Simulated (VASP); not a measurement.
Data:

```xyz
2
Lattice="0.0000 3.0057 3.0057 3.0057 0.0000 3.0057 3.0057 3.0057 0.0000" Properties=species:S:1:pos:R:3 pbc="T T T"
Cd     0.0000     0.0000     0.0000
Se     1.5029     1.5029     1.5029
```

All values below come from LDA (Ceperley-Alder, Perdew-Zunger), VASP's LDA PAW potentials (set 64) (plane waves; VASP). Run with 400 eV cut-off, 14×14×14 Γ-centred mesh, Gaussian smearing of 0.010 eV, potentials Cd Se.

The dielectric response may not be converged in the k-mesh; for small gaps it tends to come out too large.

**Question.** The job: CdSe (zinc blende), 2 atoms, LDA, DFPT for ε, Born charges and Γ modes, 400 eV, 14×14×14 Γ-centred mesh. Roughly how much core time does it take on a busy server core?

**Answer.** About 30 core-minutes (one run on a shared machine, a rough figure). It had 104 irreducible k-points, 13 bands, up to 1006 plane waves and 144 electronic steps.

The compound is CdSe in the zinc blende structure, whereas wurtzite is the usual form. It was relaxed first.
